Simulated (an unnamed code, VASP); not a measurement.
**One calculation of HfTe2, two programs**

```
CELL_PARAMETERS angstrom
4.02919 0.00000 0.00000
-2.01460 3.48938 0.00000
0.00000 0.00000 31.35191
ATOMIC_POSITIONS crystal
Hf 0.00000 0.00000 0.28706
Te 0.33333 0.66667 0.34205
Te 0.66667 0.33333 0.23208
```

Alike in both runs: task single point; functional PBE; k mesh 6 × 6 × 1; occupations fermi-dirac, width 0.02 eV; collinear spin.

```csv
,VASP,unnamed code
version,VASP 6.6.1,unnamed code
potentials or method,"VASP PAW PBE potentials, release 64 (Hf_pv, Te)",plane waves
plane-wave cutoff (eV),520,420
valence electrons in the cell,22,58
```

The unnamed code gave:

```
gap on the k mesh at the Fermi level (eV) : none
rms of the force components (eV/Å)        : 0.118
net moment per atom (μB)                  : 0.00
```

Question: Which values does VASP return?

Answer: gap on the k mesh at the Fermi level (eV): none; rms of the force components (eV/Å): 0.106; net moment per atom (μB): 0.00.

Atom by atom the forces differ by 0.012 eV/Å (rms over components). A gap of «none» marks a metal or a gap that the smearing closes. The two sets of potentials don't hold the same shells in valence. The unnamed code warned: «moment_headroom_below_auto».

Spin-orbit coupling is left out, which matters for the levels of Hf, Te.

Run times:

|  | VASP | unnamed code |
| --- | --- | --- |
| wall time | not given | 12 s |
| run on | 1 core | 4 threads |
| processor | Intel Xeon Platinum 8375C (Ice Lake) | not recorded |
| launch command | `mpirun -np 1 vasp_std > vasp.out` | `dft run input.yaml --threads 4 --pin off --max-ram 4608MiB --backend cpu --events-out ev --progress --plain --runs-dir out` |

Each run was timed once on a shared host, so it is rough. A time includes anything else that the run computed. The unnamed code was a development build. These times show the scale of the cost.
